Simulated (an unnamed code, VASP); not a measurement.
# PtC in two plane-wave programs

Wanted: the spread between two codes on one cell, functional and k mesh. The cell is generated by rule, not measured, and may not be a known phase. The cell is taken from a series of runs on this material, whose earlier steps may have relaxed, scaled, displaced or heated it; both programs get it as it stands.

Calculated with the unnamed code; plane waves, with VASP 6.6.1 beside it; PBEsol.

The structure was built from a prototype and need not be the compound's stable phase.

### Step 1. The structure

The structure is tetragonal, space group I4mm (No. 107). Conventional cell: a = 3.017 Å, b = 3.017 Å, c = 4.951 Å, α = 90.00°, β = 90.00°, γ = 90.00°. Pt has 5 C at 2.06 to 2.17 Å nearest. Nearest to C lie 5 Pt at 2.06 to 2.17 Å. Farther neighbours are not listed.

### Step 2. The unnamed code: zone-centre phonons, PBEsol

The unnamed code runs on its default PAW (the set named soft_2) files.

Second derivatives magnify differences that forces hide, and they need a tight electronic threshold.

input.yaml reads:

```yaml
crystal:
  lattice:
    - [-1.5083857742, 1.5083857742, 2.4756483698]
    - [1.5083857742, -1.5083857742, 2.4756483698]
    - [1.5083857742, 1.5083857742, -2.4756483698]
  atoms:
    - { symbol: Pt, position: [0.9812493646, 0.9812493646, 0.0] }
    - { symbol: C, position: [0.5654954732, 0.5654954732, 0.0] }
kpoints:
  mp_grid: { grid: [20, 20, 20] }
hamiltonian:
  xc: pbesol
scf:
  occupations: { method: methfessel_paxton, width: 0.2 }
output:
  eigenvalues: true
phonons:
  method: dfpt
```

Started as:

```bash
dft run input.yaml --threads 4 --pin off --max-ram 7168MiB --backend cpu --events-out ev --progress --plain --runs-dir out
```

Numbers of over 12 decimals in the logs are rounded to 6 here.

What it wrote:

```text
zone centre: on kpoints.mp_grid the ground state, and the responses unless they are solved on pairs of k-points, stand on 1166 of the mesh's 8000 k-points, reduced under 4 symmetry operations, with k and −k counted as one. Each operation leaves every solved displacement unchanged or reverses it
Engine: dft, aarch64-unknown-linux-gnu
Pseudopotentials: kind: paw
Pseudopotential: Pt, paw, valence charge 18, recommended cutoff 420 eV (normal), Pt.paw
Pseudopotential: C, paw, valence charge 4, recommended cutoff 420 eV (normal), C.paw
Functional definition: PBEsol
  exchange = pbesol_x
  correlation = pbesol_c
Crystal: 2 atoms, lattice volume = 22.531 Å³
Basis set: ecut = 420 eV, 437 PW (Γ), exchange–correlation on 48×48×48 points (8 copies of the dense FFT grid, shifted against one another)
Bands: 15, of which v1, the nominal top of the filled ones, is band 11 counted from 1 (10 counted from 0)
Symmetry: 8 space group operations
k-points: 1166 of 8000 (irreducible under 4 space group operations, time reversal used)
Non-local potential: Pt, projectors of the file, l = 0: 3, l = 1: 2, l = 2: 2, l = 3: 1
Non-local potential: C, projectors of the file, l = 0: 2, l = 1: 2, l = 2: 1
PAW form: soft (Blöchl's): semilocal exchange-correlation on the pseudo side does not see the compensation charge
PAW frozen core: Pt, regenerated for the run's functional, and the local potential with it (the file was generated under x = pbe(κ = 0.804, μ = 0.219515), c = pbe(β = 0.066725))
PAW frozen core: C, regenerated for the run's functional, and the local potential with it (the file was generated under x = pbe(κ = 0.804, μ = 0.219515), c = pbe(β = 0.066725))
PAW one-centre angular grid: Pt, 590 points (default); XC on 64 Gauss nodes
PAW one-centre angular grid: C, 110 points (default); XC on 64 Gauss nodes
Initial density: superposition of atomic densities (neutral atoms: chi_scale 0, normalization atom), corrected by the library's trained network
Initial wavefunctions: pseudopotential atomic-orbital guess
Functional: x = pbesol(κ = 0.804, μ = 0.123457), c = pbesol(β = 0.046)
SCF iter   1: F=—  HF=-12627.987608 eV  |F-HF|=—  |Δ(HF+E_count)|=         —  Δρ=9.43e-3  dr2=1.21e-2  ethr=1.77e-3  ⟨swp⟩=4.1  Hψ=77673  notcnv=0
preconditioner: auto → Kerker (q_TF=auto, 2.717 Å⁻¹)  [metal: Δε(μ)=0.013 eV  Ē_g=11.299 eV  σ=0.200 eV  W_gap=0.06  n_scr=10 (ndim 8)  ℏωp=29.3 eV  f_vac=0.000  D(μ)=0.94/eV (n_scr^D=10)]
SCF iter   2: F=—  HF=-12627.985677 eV  |F-HF|=—  |Δ(HF+E_count)|=   1.93e-3  S|Δr|=    0.00e0  Δρ=5.18e-3  dr2=3.98e-3  ethr=5.50e-5  ⟨swp⟩=1.8  Hψ=32222  notcnv=0
SCF iter   3: F=—  HF=-12627.984397 eV  |F-HF|=—  |Δ(HF+E_count)|=   1.28e-3  S|Δr|=    0.00e0  Δρ=7.18e-4  dr2=1.18e-4  ethr=1.81e-5  ⟨swp⟩=2.0  Hψ=24757  notcnv=0
SCF iter   4: F=—  HF=-12627.984374 eV  |F-HF|=—  |Δ(HF+E_count)|=   2.32e-5  S|Δr|=    0.00e0  Δρ=1.91e-4  dr2=6.22e-6  ethr=5.34e-7  ⟨swp⟩=2.3  Hψ=25027  notcnv=0
SCF iter   5: F=—  HF=-12627.984373 eV  |F-HF|=—  |Δ(HF+E_count)|=   6.56e-7  S|Δr|=    0.00e0  Δρ=3.10e-5  dr2=1.65e-7  ethr=2.83e-8  ⟨swp⟩=2.0  Hψ=25259  notcnv=0
SCF iter   6: F=—  HF=-12627.984374 eV  |F-HF|=—  |Δ(HF+E_count)|=   1.18e-6  S|Δr|=    0.00e0  Δρ=5.31e-6  dr2=3.77e-9  ethr=7.52e-10  ⟨swp⟩=2.5  Hψ=26681  notcnv=0
SCF iter   7: F=—  HF=-12627.984374 eV  |F-HF|=—  |Δ(HF+E_count)|=  2.24e-10  S|Δr|=    0.00e0  Δρ=8.12e-7  dr2=8.79e-11  ethr=1.71e-11  ⟨swp⟩=2.8  Hψ=32342  notcnv=0
SCF iter   8: F=-12627.984374 eV  HF=-12627.984374 eV  |F-HF|=1.82e-12  |Δ(HF+E_count)|=  1.09e-11  S|Δr|=    0.00e0  Δρ=1.77e-7  dr2=6.10e-12  ethr=1.00e-12  ⟨swp⟩=5.1  Hψ=69744  notcnv=0
SCF 1 converged in 8 iterations: F = -12627.984374 eV  dr2 = 6.10e-12
  greatest PAW one-centre occupation: 1.000 electrons in one spin orbital (limit 2), on the Pt atom at site 0 (counted from 0), in its partial waves of l = 0
DFPT response loops at Γ: preconditioner auto → Kerker (q_TF=auto, 2.717 Å⁻¹) (partly filled bands, converged f_vac=0.000); β = 1.00, the filter's whole step (`scf.mixing.beta` (0.50) is not read by the response loops under this deck's `scf.mixing.preconditioner`; to damp them name `kerker` or `kerker_dos`, under which they read `scf.mixing.beta`, and type it under 1.00, their step now; both keys bind the ground state too); Broyden in place of MSR1
SCF converged after 8 iterations
Stability not checked: this state was not tested for a lower state beside it, because cold or Methfessel-Paxton smearing, or corrected tetrahedra, fill the levels in a way that the test cannot read (fill_not_monotonic; see scf.lower_state_search)
Free energy (F): -12627.984374 eV
Harris-Foulkes:  -12627.984374 eV  (|F-HF|=1.82e-12)
Internal energy: -12627.984052 eV  (E = F + TS)
E sigma→0 (E₀):  -12627.984294 eV
Entropy (-TS):   -0.000322 eV (-0.161 meV/atom)
Fermi energy:    19.447016 eV
--- Per-component energies (eV) ---
  E_band       = -173.876848
  E_kinetic    = 723.207089
  E_local      = -1777.808032  (includes V_loc(G=0)·N_el)
  E_nonlocal   = 229.540547
  E_hartree    = 654.663525
  E_xc         = -307.295199
  E_vxc        = -360.778953  (∫ρ·V_xc dr)
  E_paw        = -9411.073710  (= ΣΔE_a)
  E_vpaw       = -297.364788  (= ΣTr[D̂ρ^β])
  E_aug_tail   = 0.000181  (compensation charges beyond the density's cutoff)
  E_ewald      = -2739.526535
  E_core_change = 0.308082  (= ΣΔE_core)
  E_smearing   = -0.000322  (= −TS)
  E_closure    = -0.000000  (closes the sum)
  Σ components = -12627.984374   (vs F -12627.984374, Δ=0.00e0)
--- Band table (eV; the first three rows and the last of 1166) ---
  k-point 0: bands = [... 7 lower, 14.3731, 14.3731, 15.9399, 20.2531, 20.2531, 21.3964, 24.8704, 30.8365]
  k-point 1: bands = [... 7 lower, 14.3745, 14.4326, 15.7751, 20.2027, 20.2999, 21.5177, 25.1308, 30.9236]
  k-point 2: bands = [... 7 lower, 14.3318, 14.5438, 15.4256, 20.1968, 20.4232, 21.7145, 25.7857, 31.1644]
  k-point 1165: bands = [... 7 lower, 16.4305, 16.9444, 16.9444, 17.9164, 17.9164, 18.1475, 25.4312, 31.7394]
--- Phonons (Γ-DFPT): 4 representative perturbations + reference, on 1166 of 8000 k-points (Σ response iterations 14) ---
  k mesh reduced under 4 symmetry operations, with k and −k counted as one. Each operation leaves every solved displacement unchanged or reverses it
  ASR residual: 1.427e-4 → 0.000e0 eV/Å²; symmetrization residual: 8.689e-7 eV/Å²
  ASR residual per site (eV/Å²): 1.43e-4 1.76e-5
  Γ frequencies (cm⁻¹): 0.00 0.00 0.00 88.32 88.32 503.09
  non-analytic LO–TO correction: not included (Born effective charges unavailable; polar crystals: no LO–TO splitting at Γ)
```

It took 43 s on 4 threads of Arm Neoverse V2, shared host; peak memory 1.3 GiB.

(Part 1 of 2 ends here.)

[Lines on the potential files, build, host, timing and source positions are cut from VASP's logs without a mark.]

[Logs are printed without paths, hosts, clocks, repeated set-up lines and the standing remarks that a program may print on its own settings, such as how far it seeks lower states.]

[Hosts, paths, dates, database ids (printed as entryN), source tags and the programs' standing remarks are cut or masked in the printed files.]

[VASP runs that did not converge can be left out without a line of their own.]
